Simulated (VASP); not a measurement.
VASP runs on NiSb (NiAs type) share one base input (PBE GGA, plane waves, VASP's PBE PAW potentials (set 64)) and change the settings named in each case.

INCAR:
```
# general
SYSTEM   =  NiSb
PREC     =  Accurate
ENCUT    =  550   # plane-wave cut-off (eV)
LREAL    =  .FALSE.   # projection in real space or not
LASPH    =  .TRUE.   # aspherical one-centre terms

# electronic loop
EDIFF    =  1E-7   # SCF stop (eV)
NELM     =  100
ALGO     =  Normal
LMAXMIX  =  4   # l cut-off of mixed one-centre charges

# smearing
ISMEAR   =  1   # Methfessel-Paxton
SIGMA    =  0.1

# functional
GGA      =  PE

# ions
ISIF     =  2   # forces and stress, cell fixed

# output
LWAVE    =  .FALSE.
LCHARG   =  .FALSE.
```

File POSCAR:
```
NiSb
10.260
  0.1915204678  -0.3317231969   0.0000000000
  0.1915204678   0.3317231969   0.0000000000
  0.0000000000   0.0000000000   0.5000000000
Ni Sb
2 2
Cart
  0.0000000000   0.0000000000   0.2500000000
  0.0000000000   0.0000000000   0.0000000000
  0.1915204678   0.1105746201   0.1250000000
  0.1915204678  -0.1105746201   0.3750000000
```

KPOINTS:
```
kpoints
0
Gamma
 8 8 6
0 0 0
```

POTCAR, in this order: Ni Sb (PBE.64 set). Program: vasp_std.

| change | P (GPa) | electronic steps |
|---|---|---|
| base run | 3.38 | 17 |
| NBANDS = 16, NEDOS = 601 | 3.40 | 15 |
| NBANDS = 17, NEDOS = 601 | 3.39 | 15 |
| NBANDS = 19, NEDOS = 601 | 3.38 | 17 |
| NBANDS = 23, NEDOS = 601 | 3.39 | 17 |
| NBANDS = 31, NEDOS = 601 | 3.38 | 16 |
| NBANDS = 47, NEDOS = 601 | 3.38 | 15 |
| NBANDS = 79, NEDOS = 601 | 3.39 | 16 |
| NBANDS = 143, NEDOS = 601 | 3.36 | 14 |

The compound is NiSb in the NiAs type structure. The cell was not relaxed at this level. The run is not spin-polarised, so no magnetic state was tried.
